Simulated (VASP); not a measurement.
# LaSb (Pm) in VASP: single point with PBEsol

Aim: the single point of LaSb with PBEsol.

Program: VASP 6.6.1. These are calculated values, not measurements. Logs are shortened: lines on timing, memory, paths and dates and some standing lists are left out, and cuts for length are marked.

### 1 The cell of the first run

Symmetry: Pm, No. 6, monoclinic system. Conventional cell: a = 4.420 Å, b = 4.056 Å, c = 4.420 Å, α = 90.00°, β = 120.00°, γ = 90.00°. Within 4.5 Å of La (site symmetry m) lie 6 Sb at 3.25 to 3.27 Å and 8 La at 4.06 to 4.42 Å. Sb (site symmetry m) has 6 La at 3.25 to 3.27 Å and 8 Sb at 4.06 to 4.42 Å within 4.5 Å.

### 2 Single point, PBEsol (atom 1 (La) moved 0.02 Å along x)

The input, INCAR:

```
SYSTEM = LaSb
  PREC = Accurate
  ENCUT = 520
  EDIFF = 1E-7
  ISMEAR = 0
  SIGMA = 0.05
  LREAL = .False.
  LASPH = .True.
  NELM = 100
  ALGO = Normal
  ISIF = 2
  LWAVE = .False.
  LCHARG = .False.
  GGA = PS
  NBANDS = 15
```

The input, KPOINTS:

```
regular mesh
0
Gamma
  8 8 8
  0 0 0
```

The input, POSCAR:

```
LaSb
1.0
    4.4200644792      0.0000000000      0.0000000000
   -2.2100322396      3.8278881254      0.0000000000
    0.0000000000      0.0000000000      4.0563015791
La Sb
1 1
Direct
    0.0045248209      0.0000000000      0.0000000000
    0.6666666667      0.3333333333      0.5000000000
```

Potentials or basis: VASP PAW PBE potentials, release 64 (La, Sb).

Launch:

```console
> cat potpaw_PBE.64/La/POTCAR potpaw_PBE.64/Sb/POTCAR > POTCAR
> mpirun -np 1 vasp_std > vasp.out
```

OUTCAR:

```text
SYSTEM = LaSb
   PREC = Accurate
   ENCUT = 520
   EDIFF = 1E-7
   ISMEAR = 0
   LREAL = .False.
   LASPH = .True.
   NELM = 100
   ISIF = 2
   GGA = PS

 ion  position               nearest neighbor table
   1  0.005  0.000  0.000-   2 3.25   2 3.25   2 3.26   2 3.26   2 3.27   2 3.27
   2  0.667  0.333  0.500-   1 3.25   1 3.25   1 3.26   1 3.26   1 3.27   1 3.27

  LATTYP: Found a hexagonal cell.
 ALAT       =     4.4200644792
 C/A-ratio  =     0.9177019019

  Lattice vectors:

 A1 = (   4.4200644792,   0.0000000000,   0.0000000000)
 A2 = (  -2.2100322396,   3.8278881254,   0.0000000000)
 A3 = (   0.0000000000,   0.0000000000,   4.0563015791)

Analysis of symmetry for initial positions (statically):
=====================================================================
 Subroutine PRICEL returns:
 Original cell was already a primitive cell.

 Routine SETGRP: Setting up the symmetry group for a
 hexagonal supercell.

 Subroutine GETGRP returns: Found  2 space group operations
 (whereof  2 operations were pure point group operations)
 out of a pool of 24 trial point group operations.

The static configuration has the point symmetry C_1h.

Analysis of symmetry for dynamics (positions and initial velocities):
=====================================================================
 Subroutine PRICEL returns:
 Original cell was already a primitive cell.

 Routine SETGRP: Setting up the symmetry group for a
 hexagonal supercell.

 Subroutine GETGRP returns: Found  2 space group operations
 (whereof  2 operations were pure point group operations)
 out of a pool of 24 trial point group operations.

The dynamic configuration has the point symmetry C_1h.

 Subroutine INISYM returns: Found  2 space group operations
 (whereof  2 operations are pure point group operations),
 and found     1 'primitive' translations

----------------------------------------------------------------------------------------

                                     Primitive cell

  volume of cell :      68.6306

  direct lattice vectors                    reciprocal lattice vectors
     4.420064479  0.000000000  0.000000000     0.226241043  0.130620327  0.000000000
    -2.210032240  3.827888125  0.000000000     0.000000000  0.261240655  0.000000000
     0.000000000  0.000000000  4.056301579     0.000000000  0.000000000  0.246529993

  length of vectors
     4.420064479  4.420064479  4.056301579     0.261240655  0.261240655  0.246529993

  position of ions in fractional coordinates (direct lattice)
     0.004524821  0.000000000  0.000000000
     0.666666667  0.333333333  0.500000000

  ion indices of the primitive-cell ions
   primitive index   ion index
                 1           1
                 2           2

----------------------------------------------------------------------------------------

 KPOINTS: regular mesh

Automatic generation of k-mesh.
 Grid dimensions read from file:
 generate k-points for:    8    8    8

 Generating k-lattice:

  Cartesian coordinates                     Fractional coordinates (reciprocal lattice)
     0.028280130  0.016327541  0.000000000     0.125000000  0.000000000  0.000000000
     0.000000000  0.032655082  0.000000000     0.000000000  0.125000000  0.000000000
     0.000000000  0.000000000  0.030816249     0.000000000  0.000000000  0.125000000

  Length of vectors
     0.032655082  0.032655082  0.030816249

  Shift w.r.t. Gamma in fractional coordinates (k-lattice)
     0.000000000  0.000000000  0.000000000

 Subroutine IBZKPT returns following result:
 ===========================================

 Found    170 irreducible k-points:

 Following reciprocal coordinates:
            Coordinates               Weight
  0.000000  0.000000  0.000000      1.000000
  0.125000  0.000000  0.000000      2.000000
  0.000000  0.125000  0.000000      2.000000
 -0.125000  0.125000  0.000000      2.000000
  0.250000  0.000000  0.000000      2.000000
  0.000000  0.250000  0.000000      2.000000
[... 16 lines left out ...]
  0.375000  0.125000  0.000000      2.000000
 -0.125000  0.500000  0.000000      2.000000
 [... further k-points ...]
   k-points           NKPTS =    170   k-points in BZ     NKDIM =    170   number of bands    NBANDS=     15
   number of dos      NEDOS =    301   number of ions     NIONS =      2
   total plane-waves  NPLWV =  38880
   dimension x,y,z NGX =    36 NGY =   36 NGZ =   30
   dimension x,y,z NGXF=    72 NGYF=   72 NGZF=   60
   ions per type =               1   1
   NGX,Y,Z   is equivalent  to a cutoff of  13.54, 13.54, 12.30 a.u.
   NGXF,Y,Z  is equivalent  to a cutoff of  27.08, 27.08, 24.59 a.u.
 SYSTEM =  LaSb
   PREC   = accura    normal or accurate (medium, high low for compatibility)
   ISTART =      0    job   : 0-new  1-cont  2-samecut
   ICHARG =      2    charge: 1-file 2-atom 10-const
   ISPIN  =      1    spin polarized calculation?
   LNONCOLLINEAR =      F non collinear calculations
   LSORBIT =      F    spin-orbit coupling
   LASPH  =      T    aspherical Exc in radial PAW
   ENCUT  =  520.0 eV  38.22 Ry    6.18 a.u.   8.22  8.22  7.54*2*pi/ulx,y,z
   NELM   =    100;   NELMIN=  2; NELMDL= -5     # of ELM steps
   EDIFF  = 0.1E-06   stopping-criterion for ELM
   LREAL  =      F    real-space projection
   EDIFFG = 0.1E-05   stopping-criterion for IOM
   NSW    =      0    number of steps for IOM
   IBRION =     -1    ionic relax: 0-MD 1-quasi-New 2-CG
   NFREE  =      0    steps in history (QN), initial steepest desc. (CG)
   ISIF   =      2    stress and relaxation
   ISYM   =      2    0-nonsym 1-usesym 2-fastsym
   POTIM  = 0.5000    time-step for ionic-motion
   TEBEG  =    0.0;   TEEND  =   0.0 temperature during run
   PSTRESS=    0.0 pullay stress
   NELECT =      16.0000    total number of electrons
   NUPDOWN=      -1.0000    fix difference up-down
   EMIN   =  10.00;   EMAX   =-10.00  energy-range for DOS
   EFERMI =   0.00;   METHOD = LEGACY
   ISMEAR =     0;   SIGMA  =   0.05  broadening in eV -4-tet -1-fermi 0-gaus
   EFERMI_NEDOS =   21; number of points for ismear=-14 and -15
   IALGO  =     38    algorithm
   IMIX   =      4    mixing-type and parameters
     AMIX     =   0.40;   BMIX     =  1.00
     AMIX_MAG =   1.60;   BMIX_MAG =  1.00
  volume/ion in A,a.u.               =      34.32       231.57
  Fermi-wavevector in a.u.,A,eV,Ry     =   1.007571  1.904032 13.812613  1.015198
  Thomas-Fermi vector in A             =   2.140384
   LORBIT       =      0    0 simple, 1 ext, 2 COOP (PROOUT), +10 PAW based schemes
   GGA     = PS    functional components
   LHFCALC =     F    Hartree Fock is set to
   AEXX    =    0.0000 exact exchange contribution
   IVDW    =     0    specifies the selected vdW correction
   LEPSILON=     F    determine dielectric tensor
   LRPA    =     F    only Hartree local field effects (RPA)
 non-spin polarized calculation
 Gauss-broadening in eV      SIGMA  =   0.05
  energy-cutoff  :      520.00
  volume of cell :       68.63
 maximum number of plane-waves:      1864
 NGX is ok and might be reduce to    36
   NGX = 17   NGY = 17   NGZ = 15

 number of electron      16.0000000 magnetization

 Free energy of the ion-electron system (eV)
  ---------------------------------------------------
  ext. energy  EPLUGINS =         0.00000000
  ---------------------------------------------------
  free energy    TOTEN  =       -11.95198571 eV

  energy without entropy =      -11.95142735  energy(sigma->0) =      -11.95170653

 E-fermi :   6.7240     XC(G=0):  -9.4594

 val. band max:        6.6617639410   @ k =   0.0000   0.5000   0.0000
 cond. band min:       6.7283058245   @ k =   0.1250   0.1250   0.0000
 fundamental gap:      0.0665418836
 Fermi energy:         6.7239715142

 k-point     1 :       0.0000    0.0000    0.0000
  band No.  band energies     occupation
      1     -25.9303      2.00000
      2      -9.5765      2.00000
      3      -9.5753      2.00000
      4      -9.4305      2.00000
      5      -2.3655      2.00000
      6       5.7880      2.00000
      7       5.8107      2.00000
      8       6.4346      2.00000
      9       7.2919      0.00000
     10       8.2688      0.00000
     11       8.7175      0.00000
     12       8.7264      0.00000
     13       8.8617      0.00000
     14       8.8626      0.00000
     15       9.0150      0.00000

 k-point     2 :       0.1250    0.0000    0.0000
  band No.  band energies     occupation
      1     -25.9273      2.00000
      2      -9.6324      2.00000
      3      -9.5865      2.00000
      4      -9.4231      2.00000
      5      -2.2233      2.00000
      6       5.3205      2.00000
      7       5.9020      2.00000
      8       6.5930      1.99979
      9       7.0561      0.00000
     10       8.4606      0.00000
     11       8.6865      0.00000
     12       8.7124      0.00000
     13       8.8666      0.00000
     14       8.8736      0.00000
     15       9.0242      0.00000

 k-point     3 :       0.0000    0.1250    0.0000
  band No.  band energies     occupation
      1     -25.9273      2.00000
      2      -9.6315      2.00000
      3      -9.5870      2.00000
      4      -9.4232      2.00000
      5      -2.2245      2.00000
      6       5.3148      2.00000
      7       5.9106      2.00000
      8       6.5901      1.99985
      9       7.0612      0.00000
     10       8.4648      0.00000
     11       8.6877      0.00000
     12       8.7092      0.00000
     13       8.8666      0.00000
     14       8.8731      0.00000
     15       9.0245      0.00000
[... 343 lines left out ...]
 k-point    23 :       0.3750    0.1250    0.0000
  band No.  band energies     occupation
      1     -25.9099      2.00000
      2      -9.9099      2.00000
      3      -9.6775      2.00000
      4      -9.3795      2.00000
      5      -1.3175      2.00000
      6       3.8573      2.00000
      7       5.8993      2.00000
      8       6.1467      2.00000
      9       7.2140      0.00000
     10       8.5273      0.00000
     11       8.7035      0.00000
     12       8.8602      0.00000
     13       8.9185      0.00000
     14       8.9639      0.00000
     15       9.0629      0.00000

 k-point    24 :      -0.1250    0.5000    0.0000
  band No.  band energies     occupation
      1     -25.9100      2.00000
      2      -9.9067      2.00000
      3      -9.6786      2.00000
      4      -9.3800      2.00000
      5      -1.3280      2.00000
      6       3.8633      2.00000
      7       5.8986      2.00000
      8       6.1670      2.00000
      9       7.2169      0.00000
     10       8.5258      0.00000
     11       8.7041      0.00000
     12       8.8589      0.00000
     13       8.9190      0.00000
     14       8.9636      0.00000
     15       9.0631      0.00000

 [... further k-points ...]

------------------------ aborting loop because EDIFF is reached ----------------------------------------

  FORCE on cell =-STRESS in cart. coord.  units (eV):
  Direction    XX          YY          ZZ          XY          YZ          ZX
  --------------------------------------------------------------------------------------
  -------------------------------------------------------------------------------------
  Total       -0.0072346     -0.0069355      0.0506847      0.0745431      0.0000000      0.0000000
  in kB       -0.1688918     -0.1619095      1.1832296      1.7402026      0.0000000      0.0000000
  external PRESSURE =       0.2841428 kB  Pullay stress =       0.0000000 kB

 VOLUME and BASIS-vectors are now :
 -----------------------------------------------------------------------------
  energy-cutoff  :      520.00
  volume of cell :       68.63
      direct lattice vectors                 reciprocal lattice vectors
     4.420064479  0.000000000  0.000000000     0.226241043  0.130620327  0.000000000
    -2.210032240  3.827888125  0.000000000     0.000000000  0.261240655  0.000000000
     0.000000000  0.000000000  4.056301579     0.000000000  0.000000000  0.246529993

 POSITION                                       TOTAL-FORCE (eV/Angst)
 -----------------------------------------------------------------------------------
      0.02000      0.00000      0.00000        -0.062159     -0.001643      0.000000
      2.21003      1.27596      2.02815         0.062159      0.001643      0.000000
 -----------------------------------------------------------------------------------
    total drift:                               -0.000367      0.000009     -0.000000

  FREE ENERGIE OF THE ION-ELECTRON SYSTEM (eV)
  ---------------------------------------------------
  free  energy   TOTEN  =       -11.9519857089 eV

  energy  without entropy=      -11.9514273491  energy(sigma->0) =      -11.95170653
```

Wall time 6.9 min (1 thread of AMD EPYC, shared host); peak memory 0.34 GiB.

What came out:

```yaml
Free_energy: -11.9520 eV
Pressure: 0.0 GPa
Largest_force: 0.062 eV/Å
Band_gap_on_the_k_mesh: zero (bands 8 and 9 overlap by 0.11 eV)
```

Forces on the atoms (eV/Å):
```
La  -0.062 -0.002  0.000
Sb   0.062  0.002  0.000
```

Stress tensor (GPa, compression positive):
```
-0.02  0.17  0.00
 0.17 -0.02  0.00
 0.00  0.00  0.12
```

Levels at points of the mesh, in eV from the Fermi level:
| k point | band 6 | band 7 | band 8 | band 9 | band 10 | band 11 |
| --- | --- | --- | --- | --- | --- | --- |
| (0.00, 0.00, 0.00) | -0.94 | -0.91 | -0.29 | 0.57 | 1.54 | 1.99 |
| (0.50, 0.00, 0.00) | -3.02 | -0.61 | -0.19 | -0.08 | 1.91 | 2.01 |
| (0.00, 0.50, 0.00) | -3.01 | -0.59 | -0.21 | -0.06 | 1.91 | 2.01 |
| (0.50, 0.50, 0.00) | -3.00 | -0.57 | -0.20 | -0.08 | 1.91 | 2.00 |
| (0.00, 0.00, 0.50) | -3.59 | -0.51 | -0.43 | 1.41 | 1.42 | 1.81 |
| (0.50, 0.00, 0.50) | -2.48 | -1.77 | -1.48 | 1.26 | 1.99 | 2.01 |
| (0.00, 0.50, 0.50) | -2.50 | -1.79 | -1.50 | 1.27 | 1.99 | 2.01 |
| (0.50, 0.50, 0.50) | -2.51 | -1.81 | -1.51 | 1.28 | 1.99 | 2.01 |

Caveat: the cell differs from its parent crystal (atom 1 (La) moved 0.02 Å along x); semilocal functionals underestimate gaps, and a narrow one can read as zero; the PAW data sets were made with another functional, which shifts forces and pressure a little; spin-orbit coupling is left out, which moves the levels of the heavy elements.

The gap in the log of VASP goes by the Fermi energy; the results here count the filled bands.